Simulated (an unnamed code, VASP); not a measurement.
**MgIBr3 in VASP and in the unnamed code**

The input INCAR:

```
  PREC = Accurate
  ENCUT = 520
  EDIFF = 1E-7
  ISMEAR = -1
  SIGMA = 0.1
  LREAL = F
  LASPH = T
  NELM = 80
  ALGO = Normal
  ISIF = 2
  LWAVE = F
  LCHARG = F
  GGA = PE
  NBANDS = 23
```

The input KPOINTS:

```
regular mesh
0
Gamma
  3 3 3
```

POSCAR

```
MgIBr3
1.0
    5.6324970000      0.0000000000      0.0000000000
    0.0000000000      5.6324970000      0.0000000000
    0.0000000000      0.0000000000      5.6324970000
Mg I Br
1 1 3
Direct
    0.0000000000      0.0000000000      0.0000000000
    0.5000000000      0.5000000000      0.5000000000
    0.0000000000      0.5000000000      0.5000000000
    0.5000000000      0.0000000000      0.5000000000
    0.5000000000      0.5000000000      0.0000000000
```

Input for the unnamed code:

```yaml
crystal:
  lattice:
    - [5.632497, 0.0, 0.0]
    - [0.0, 5.632497, 0.0]
    - [0.0, 0.0, 5.632497]
  atoms:
    - { symbol: Mg, position: [0.0, 0.0, 0.0] }
    - { symbol: I, position: [0.5, 0.5, 0.5] }
    - { symbol: Br, position: [0.0, 0.5, 0.5] }
    - { symbol: Br, position: [0.5, 0.0, 0.5] }
    - { symbol: Br, position: [0.5, 0.5, 0.0] }
  symmetry: { tolerance: 0.0003 }
kpoints:
  mp_grid: { grid: [3, 3, 3], shift: [0, 0, 0] }
magnetization:
  spin_polarized: false
scf:
  occupations: { method: fermi_dirac }
hamiltonian:
  pseudopotentials: { kind: paw }
  xc: pbe
basis:
  ecutwfc: 420
output:
  forces: true
  stress: true
  eigenvalues: true
```

The cell was built by a generator and needn't be a form met in nature.

Alike in both runs: task single point; functional PBE; k mesh 3 × 3 × 3; no spin polarisation.

|  | VASP | unnamed code |
| --- | --- | --- |
| version | VASP 6.6.1 | unnamed code |
| potentials or method | VASP PAW PBE potentials, release 64 (Mg, I, Br) | PAW plane waves |
| plane-wave cutoff (eV) | 520 | 420 |
| occupations | fermi-dirac, width 0.1 eV | fermi-dirac |
| valence electrons in the cell | 30 | 48 |

```csv
,VASP,unnamed code,unnamed code less VASP
gap on the k mesh at the Fermi level (eV),none,none,-
pressure (GPa),3.5,3.5,+0.03
```

A gap of «none» marks a metal or a gap that the smearing closes. The two sets of potentials don't hold the same shells in valence.

Caveats: the k mesh is coarse (spacing up to 0.37 Å⁻¹), so the values aren't converged. The runs have no spin-orbit coupling, so splittings on I are missing.

How long it took:

|  | VASP | unnamed code |
| --- | --- | --- |
| wall time | not given | 0.75 s |
| run on | 1 core | 1 thread |
| processor | Intel Xeon 6975P-C (Granite Rapids) | AMD EPYC 9B45 (Zen 5) |
| launch command | `mpirun -np 1 vasp_std > vasp.out` | `dft run input.yaml --threads 1 --pin off --max-ram 2560MiB --backend cpu --events-out ev --progress --plain --runs-dir out` |

Each run was timed once on a shared host, so it is rough. A time includes anything else that the run computed. The unnamed code was a development build. These times show the scale of the cost.
